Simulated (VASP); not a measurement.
SiGe (distorted wurtzite), PBE single-point calculation: VASP's output and the unnamed code's

POSCAR

```
Ge Si
 1.0000000000000000
     3.9584000000000001   -0.0468000000000000   -0.0553000000000000
    -2.0196999999999998    3.4457000000000000   -0.0301000000000000
    -0.0913000000000000   -0.1101000000000000    6.4425999999999997
 Ge  Si
   2   2
Cartesian
 -0.0832808199999999  2.1126498799999998  6.3434309400000002
  1.8922098300000003  1.1266346900000002  3.2265017399999998
 -0.0699074499999998  2.1835069900000001  2.3676178000000001
  1.8586458600000000  1.1190003200000000  5.5948858299999999
```

VASP ran with the recommended PBE PAW datasets (36 valence electrons in the cell).

From OUTCAR

```
k-points           NKPTS =     76   k-points in BZ     NKDIM =     76   number of bands    NBANDS=     26

   NELECT =      36.0000    total number of electrons

   dimension x,y,z NGX =    30 NGY =   30 NGZ =   48
   dimension x,y,z NGXF=    60 NGYF=   60 NGZF=   96

  energy-cutoff  :      520.00
  volume of cell :       87.22
      direct lattice vectors                 reciprocal lattice vectors
     3.958400000 -0.046800000 -0.055300000     0.254477504  0.149215985  0.006156284
    -2.019700000  3.445700000 -0.030100000     0.003526672  0.292328030  0.005045681
    -0.091300000 -0.110100000  6.442600000     0.002200782  0.002646558  0.155293254

 k-points in reciprocal lattice and weights: KPOINTS created by Atomic Simulation Env
   0.00000000  0.00000000  0.00000000       0.007
   0.16666667 -0.00000000 -0.00000000       0.014
   0.33333333  0.00000000  0.00000000       0.014
   0.50000000 -0.00000000  0.00000000       0.007
   0.00000000  0.16666667  0.00000000       0.014
   0.16666667  0.16666667  0.00000000       0.014
   0.33333333  0.16666667  0.00000000       0.014
   0.50000000  0.16666667  0.00000000       0.014
   ...

 E-fermi :   5.5316

 k-point     1 :       0.0000    0.0000    0.0000
  band No.  band energies     occupation
      1     -19.3040      2.00000
      2     -19.2997      2.00000
      3     -19.2927      2.00000
      4     -19.2750      2.00000
      5     -19.2680      2.00000
      6     -19.1026      2.00000
      7     -19.0971      2.00000
      8     -19.0926      2.00000
      9     -19.0745      2.00000
     10     -19.0699      2.00000
     11      -7.1267      2.00000
     12      -4.9222      2.00000
     13      -1.9710      2.00000
     14       3.1952      2.00000
     15       4.2467      2.00000
     16       4.8345      2.00000
     17       5.1726      2.00000
     18       5.5639      0.33161
     19       5.9414      0.00000
     20       6.6381      0.00000
     21       6.9363      0.00000
     22       7.8346      0.00000
     23       8.0630      0.00000
     24       9.1003      0.00000
     25      10.1418      0.00000
     26      11.6036      0.00000

 k-point     2 :       0.1667   -0.0000   -0.0000
  band No.  band energies     occupation
      1     -19.3040      2.00000
      2     -19.2981      2.00000
      3     -19.2920      2.00000
      4     -19.2748      2.00000
      5     -19.2682      2.00000
      6     -19.1013      2.00000
      7     -19.0965      2.00000
      8     -19.0924      2.00000
      9     -19.0750      2.00000
     10     -19.0694      2.00000
     11      -6.8175      2.00000
     12      -4.6151      2.00000
     13      -1.8988      2.00000
     14       1.6868      2.00000
     15       2.9824      2.00000
     16       3.3494      2.00000
     17       4.5817      2.00000
     18       5.0071      2.00000
     19       6.3783      0.00000
     20       7.5817      0.00000
     21       7.9090      0.00000
     22       8.2925      0.00000
     23       8.6838      0.00000
     24       9.9990      0.00000
     25      10.6108      0.00000
     26      11.1663      0.00000

 k-point     3 :       0.3333    0.0000    0.0000
  band No.  band energies     occupation
      1     -19.3047      2.00000
      2     -19.2949      2.00000
      3     -19.2904      2.00000
      4     -19.2745      2.00000
      5     -19.2682      2.00000
      6     -19.0993      2.00000
      7     -19.0964      2.00000
      8     -19.0908      2.00000
      9     -19.0760      2.00000
     10     -19.0682      2.00000
     11      -5.9326      2.00000
     12      -3.7826      2.00000
     13      -2.3526      2.00000
     14       0.3646      2.00000
     15       0.6675      2.00000
     16       2.5049      2.00000
     17       3.2932      2.00000
     18       4.2168      2.00000
     19       5.8891      0.00000
     20       7.4843      0.00000
     21       8.5815      0.00000
     22       8.8456      0.00000
     23       9.2477      0.00000
     24      11.4936      0.00000
     25      11.9628      0.00000
     26      12.5813      0.00000

 ...

  Total        2.1375738     -1.5005558      1.0490774      0.3753327      0.9480888      0.5826328
  in kB       39.2651541    -27.5637517     19.2705321      6.8944975     17.4154704     10.7023981
  external PRESSURE =      10.3239782 kB  Pullay stress =       0.0000000 kB

 POSITION                                       TOTAL-FORCE (eV/Angst)
 -----------------------------------------------------------------------------------
     -0.08328      2.11265      6.34343        -0.468419      1.616540      0.898005
      1.89221      1.12663      3.22650         0.181220     -0.848702     -0.797694
     -0.06991      2.18351      2.36762        -0.160650      0.884961      0.021245
      1.85865      1.11900      5.59489         0.447850     -1.652799     -0.121556
 -----------------------------------------------------------------------------------
    total drift:                               -0.000103      0.000049     -0.000476

  FREE ENERGIE OF THE ION-ELECTRON SYSTEM (eV)
  ---------------------------------------------------
  free  energy   TOTEN  =       -19.4147128618 eV

  energy  without entropy=      -19.4142347107  energy(sigma->0) =      -19.41447379
```

Datasets and cutoffs are each program's own. VASP's cell holds 36 valence electrons and the unnamed code's 36. The unnamed code's stress includes a Pulay correction; VASP's doesn't.

**Question.** What does the unnamed code give for the same cell and level of theory?

**Answer.** gap between bands v and c on the k mesh -0.11 eV (bands overlap: a metal); least direct gap on the k mesh 0.27 eV; pressure 1.1 GPa; largest force 1.91 eV/Å.

The unnamed code printed

```
SCF 1 converged in 7 iterations: F = -9861.113098 eV  dr2 = 1.61e-8
  greatest PAW one-centre occupation: 0.998 electrons in one spin orbital (limit 2), on the Ge atom at site 0 (counted from 0), in its partial waves of l = 2
SCF converged after 7 iterations
Free energy (F): -9861.113098 eV
Harris-Foulkes:  -9861.113098 eV  (|F-HF|=6.64e-9)
Internal energy: -9861.112603 eV  (E = F + TS)
E sigma→0 (E₀):  -9861.112850 eV
Entropy (-TS):   -0.000495 eV (-0.124 meV/atom)
Fermi energy:    7.574339 eV
--- Per-component energies (eV) ---
  E_band       = -311.878717
  E_kinetic    = 302.651777
  E_local      = -5343.396578  (includes V_loc(G=0)·N_el)
  E_nonlocal   = 889.591672
  E_hartree    = 2346.930201
  E_xc         = -260.992142
  E_vxc        = -222.058594  (∫ρ·V_xc dr)
  E_paw        = -5066.063384  (= ΣΔE_a)
  E_vpaw       = -632.530064  (= ΣTr[D̂ρ^β])
  E_aug_tail   = 0.000611  (compensation charges beyond the density's cutoff)
  E_ewald      = -2729.834760
  E_smearing   = -0.000495  (= −TS)
  E_closure    = -0.000000  (closes the sum)
  Σ components = -9861.113098   (vs F -9861.113098, Δ=0.00e0)
--- Forces (eV/Å), atoms counted from 1 ---
  atom   1  Ge    -0.46920808     1.62266357     0.89835603
  atom   2  Ge     0.18275147    -0.85088526    -0.79724632
  atom   3  Si    -0.16180993     0.88671159     0.01914178
  atom   4  Si     0.44826783    -1.65849333    -0.12025255
  max |Σ_I F_I| component: 3.42e-6 eV/Å
--- Stress (GPa, compression-positive) ---
        4.057540       0.677889       1.063984
        0.677889      -2.688293       1.743809
        1.063984       1.743809       2.016345
  P = ⅓ Tr σ = 1.1285 GPa (11.285 kbar)
--- Band table (eV; the first three rows and the last of 76) ---
  k-point 0: bands = ["-17.2443", "-17.2393", "-17.2307", "-17.2139", "-17.2082", "-17.0431", "-17.0371", "-17.0319", "-17.0148", "-17.0107", "-5.0845", "-2.8798", "0.0717", "5.2392", "6.2908", "6.8789", "7.2168", "7.6052", "7.9858", "8.6769", "8.9766", "9.8734", "10.1022"]
  k-point 1: bands = ["-17.2442", "-17.2393", "-17.2306", "-17.2139", "-17.2082", "-17.0431", "-17.0371", "-17.0319", "-17.0148", "-17.0107", "-4.8984", "-3.4359", "1.0164", "5.2546", "5.4049", "6.4538", "6.6703", "7.5348", "7.8083", "9.2605", "9.3049", "10.1848", "10.7753"]
  k-point 2: bands = ["-17.2442", "-17.2393", "-17.2306", "-17.2139", "-17.2082", "-17.0430", "-17.0371", "-17.0319", "-17.0148", "-17.0107", "-4.5054", "-4.0969", "2.8336", "3.1113", "5.5792", "6.2863", "6.8463", "7.0029", "8.2111", "8.6629", "9.7442", "10.2633", "10.8589"]
  k-point 75: bands = ["-17.2459", "-17.2329", "-17.2262", "-17.2138", "-17.2090", "-17.0419", "-17.0359", "-17.0278", "-17.0133", "-17.0112", "-2.4880", "-2.2636", "-0.5935", "-0.1677", "4.8113", "5.0344", "5.1729", "5.4304", "8.0108", "8.2565", "9.2514", "9.5308", "13.1177"]
```

The PBE single point behind this (4 atoms in its input) took 2.9 min of wall time on one MPI rank of Intel Xeon Platinum 8488C. Launch command: `mpirun -np 1 vasp_std`. The host was shared with other jobs, which can slow a run.
